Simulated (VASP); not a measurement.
Method: vdW-DF-cx, VASP's PBE PAW potentials (set 64) (plane waves; VASP).

VASP ran on this input.

INCAR:
```
! general
SYSTEM   = HfS2
PREC     = Accurate
ENCUT    = 520
LREAL    = .FALSE.
LASPH    = .TRUE.

! electronic loop
EDIFF    = 1E-7
NELM     = 100
ALGO     = Normal
LMAXMIX  = 6

! smearing
ISMEAR   = -5

! functional
GGA      = CX
LUSE_VDW = .TRUE.
AGGAC    = 0.0

! ions
ISIF     = 2

! output
LWAVE    = .FALSE.
LCHARG   = .TRUE.
LORBIT   = 11
NEDOS    = 601

! other
LEFG     = .TRUE.
```

POSCAR:
```
HfS2
1
    1.7994815625    -3.1167932835     0.0000000000
    1.7994815625     3.1167932835    -0.0000000000
   -0.0000000000    -0.0000000000     5.8267968248
Hf S
1 2
Direct
  1.0000000000   0.0000000000   1.0000000000
  0.3333330000   0.6666670000   0.2493960387
  0.6666670000   0.3333330000   0.7506039613
```

**KPOINTS**
```
Automatic mesh
0
Gamma
8 8 5
0 0 0
```

POTCAR, in this order: Hf_pv S (PBE.64 set). Program: vasp_std.

Output of the run:

File OUTCAR:
```
 ion  position               nearest neighbor table
   1  0.000  0.000  0.000-   2 2.54   3 2.54   3 2.54   2 2.54   3 2.54   2 2.54
   2  0.333  0.667  0.249-   1 2.54   1 2.54   1 2.54
   3  0.667  0.333  0.751-   1 2.54   1 2.54   1 2.54
  LATTYP: Found a hexagonal cell.
 ALAT       =     3.5989629431
 C/A-ratio  =     1.6190210672
 Subroutine PRICEL returns:
 Original cell was already a primitive cell.
 Subroutine GETGRP returns: Found 12 space group operations
The static configuration has the point symmetry D_3d.
The dynamic configuration has the point symmetry D_3d.
 Subroutine INISYM returns: Found 12 space group operations
 Subroutine IBZKPT returns following result:
 Found     40 irreducible k-points:

 Following reciprocal coordinates:
            Coordinates               Weight
  0.000000  0.000000  0.000000      1.000000
  0.125000  0.000000  0.000000      6.000000
  0.250000  0.000000  0.000000      6.000000
  0.375000 -0.000000  0.000000      6.000000
  0.500000  0.000000  0.000000      3.000000
  0.125000  0.125000  0.000000      6.000000
  0.250000  0.125000  0.000000     12.000000
  0.375000  0.125000  0.000000     12.000000
  0.250000  0.250000  0.000000      6.000000
  0.375000  0.250000  0.000000      6.000000
  0.000000  0.000000  0.200000      2.000000
  0.125000  0.000000  0.200000      6.000000
  0.000000  0.125000  0.200000      6.000000
  0.250000  0.000000  0.200000      6.000000
  0.000000  0.250000  0.200000      6.000000
  0.375000 -0.000000  0.200000      6.000000
 -0.000000  0.375000  0.200000      6.000000
  0.500000  0.000000  0.200000      6.000000
  0.125000  0.125000  0.200000     12.000000
  0.250000  0.125000  0.200000     12.000000
 -0.125000  0.375000  0.200000     12.000000
  0.375000  0.125000  0.200000     12.000000
 -0.125000  0.500000  0.200000     12.000000
  0.250000  0.250000  0.200000     12.000000
  0.375000  0.250000  0.200000     12.000000
  0.000000  0.000000  0.400000      2.000000
  0.125000  0.000000  0.400000      6.000000
  0.000000  0.125000  0.400000      6.000000
  0.250000  0.000000  0.400000      6.000000
  0.000000  0.250000  0.400000      6.000000
  0.375000 -0.000000  0.400000      6.000000
 -0.000000  0.375000  0.400000      6.000000
  0.500000  0.000000  0.400000      6.000000
  0.125000  0.125000  0.400000     12.000000
  0.250000  0.125000  0.400000     12.000000
 -0.125000  0.375000  0.400000     12.000000
  0.375000  0.125000  0.400000     12.000000
 -0.125000  0.500000  0.400000     12.000000
  0.250000  0.250000  0.400000     12.000000
  0.375000  0.250000  0.400000     12.000000
   k-points           NKPTS =     40   k-points in BZ     NKDIM =     40   number of bands    NBANDS=     15
   number of dos      NEDOS =    601   number of ions     NIONS =      3
   total plane-waves  NPLWV =  37632
   dimension x,y,z NGX =    28 NGY =   28 NGZ =   48
   dimension x,y,z NGXF=    56 NGYF=   56 NGZF=   96
   ions per type =               1   2
   PREC   = accura    normal or accurate (medium, high low for compatibility)
   ISTART =      0    job   : 0-new  1-cont  2-samecut
   ICHARG =      2    charge: 1-file 2-atom 10-const
   ISPIN  =      1    spin polarized calculation?
   LNONCOLLINEAR =      F non collinear calculations
   LSORBIT =      F    spin-orbit coupling
   INIWAV =      1    electr: 0-lowe 1-rand  2-diag
   ENCUT  =  520.0 eV  38.22 Ry    6.18 a.u.   6.69  6.69 10.83*2*pi/ulx,y,z
   NELM   =    100;   NELMIN=  2; NELMDL= -5     # of ELM steps
   EDIFF  = 0.1E-06   stopping-criterion for ELM
   LREAL  =      F    real-space projection
...
```

File OSZICAR:
```
       N       E                     dE             d eps       ncg     rms          rms(c)
DAV:   1     0.100410888962E+03    0.10041E+03   -0.11253E+04  1208   0.131E+03
DAV:   2    -0.138859140882E+02   -0.11430E+03   -0.11277E+03  1543   0.261E+02
DAV:   3    -0.195930329519E+02   -0.57071E+01   -0.56983E+01  1676   0.523E+01
DAV:   4    -0.196592745691E+02   -0.66242E-01   -0.66216E-01  1578   0.657E+00
DAV:   5    -0.196607594687E+02   -0.14849E-02   -0.14845E-02  1712   0.901E-01    0.510E+01
DAV:   6    -0.180903450746E+02    0.15704E+01   -0.53419E+00  1452   0.116E+01    0.378E+01
DAV:   7    -0.180446738348E+02    0.45671E-01   -0.16305E+00  1641   0.815E+00    0.320E+00
DAV:   8    -0.179947958930E+02    0.49878E-01   -0.23276E-01  1480   0.318E+00    0.184E+00
DAV:   9    -0.179913049224E+02    0.34910E-02   -0.33309E-02  1648   0.114E+00    0.753E-01
DAV:  10    -0.179913763104E+02   -0.71388E-04   -0.28591E-03  1613   0.326E-01    0.319E-01
DAV:  11    -0.179914847216E+02   -0.10841E-03   -0.65819E-04  1592   0.160E-01    0.421E-01
DAV:  12    -0.179914274857E+02    0.57236E-04   -0.21754E-04  1550   0.840E-02    0.703E-02
DAV:  13    -0.179914291632E+02   -0.16775E-05   -0.11420E-05  1731   0.248E-02    0.765E-03
DAV:  14    -0.179914295729E+02   -0.40976E-06   -0.10326E-06  1676   0.685E-03    0.254E-03
DAV:  15    -0.179914296278E+02   -0.54846E-07   -0.94164E-08  1256   0.226E-03
   1 F= -.17991430E+02 E0= -.17991430E+02  d E =0.000000E+00
```

**OUTCAR**
```
------------------------ aborting loop because EDIFF is reached ----------------------------------------
  FORCE on cell =-STRESS in cart. coord.  units (eV):
  Direction    XX          YY          ZZ          XY          YZ          ZX
  --------------------------------------------------------------------------------------
  Total       -0.0526608     -0.0526608      0.0026563      0.0000000      0.0000000      0.0000000
  in kB       -1.2908703     -1.2908701      0.0651134      0.0000000      0.0000000      0.0000000
  external PRESSURE =      -0.8388757 kB  Pullay stress =       0.0000000 kB
  volume of cell :       65.36
      direct lattice vectors                 reciprocal lattice vectors
     1.799481563 -3.116793283  0.000000000     0.277857807 -0.160421290  0.000000000
     1.799481563  3.116793283  0.000000000     0.277857807  0.160421290  0.000000000
     0.000000000  0.000000000  5.826796825     0.000000000  0.000000000  0.171620880
  FREE ENERGIE OF THE ION-ELECTRON SYSTEM (eV)
  ---------------------------------------------------
  free  energy   TOTEN  =       -17.9914296278 eV

  energy  without entropy=      -17.9914296278  energy(sigma->0) =      -17.99142963

 total charge

# of ion       s       p       d       tot
------------------------------------------
    1        0.311   6.539   1.465   8.315
    2        1.342   2.419   0.000   3.761
    3        1.342   2.419   0.000   3.761
--------------------------------------------------
tot          2.995  11.378   1.465  15.838

 Electric field gradients after diagonalization (V/A^2)
 (convention: |V_zz| > |V_xx| > |V_yy|)
----------------------------------------------------------------------
 ion       V_xx      V_yy      V_zz     asymmetry (V_yy - V_xx)/ V_zz
----------------------------------------------------------------------
   1      17.089    17.084   -34.172       0.000
   2       0.380     0.379    -0.758       0.001
   3       0.380     0.379    -0.758       0.001
```
(Selected blocks of OUTCAR.)

**OUTCAR**
```
 val. band max:        3.5083211586   @ k =   0.0000   0.0000   0.0000

 cond. band min:       4.4393576954   @ k =   0.5000   0.0000   0.4000


 Fermi energy:         3.5088058786

 k-point     1 :       0.0000    0.0000    0.0000
  band No.  band energies     occupation
      1     -27.2616      2.00000
      2     -27.1481      2.00000
      3     -27.1481      2.00000
      4      -9.7177      2.00000
      5      -7.9223      2.00000
      6      -1.4778      2.00000
      7       0.6955      2.00000
      8       0.6955      2.00000
      9       3.4162      2.00000
     10       3.4162      2.00000
     11       3.5083      2.00000
     12       5.4153      0.00000
     13       5.4153      0.00000
     14       5.9642      0.00000
     15       8.8139      0.00000

 k-point     2 :       0.1250    0.0000    0.0000
  band No.  band energies     occupation
      1     -27.2555      2.00000
      2     -27.1796      2.00000
      3     -27.1552      2.00000
      4      -9.5312      2.00000
      5      -7.9513      2.00000
      6      -1.2448      2.00000
      7       0.4849      2.00000
      8       0.7892      2.00000
      9       2.3448      2.00000
     10       2.9942      2.00000
     11       3.4828      2.00000
     12       5.3788      0.00000
     13       5.9138      0.00000
     14       6.2500      0.00000
     15       8.4469      0.00000

 k-point     3 :       0.2500    0.0000    0.0000
  band No.  band energies     occupation
      1     -27.2556      2.00000
      2     -27.2399      2.00000
      3     -27.1722      2.00000
      4      -9.0466      2.00000
      5      -8.0173      2.00000
      6      -0.6606      2.00000
      7       0.1920      2.00000
      8       0.7267      2.00000
      9       0.9663      2.00000
     10       2.4183      2.00000
     11       2.9458      2.00000
     12       5.0025      0.00000
     13       6.6558      0.00000
     14       6.8649      0.00000
     15       9.0038      0.00000
...
```

Unless said otherwise, spin-orbit coupling is left out, though it shifts the bands of the heavy elements here.

The compound is HfS2 in the 1T layered structure. It was relaxed first.
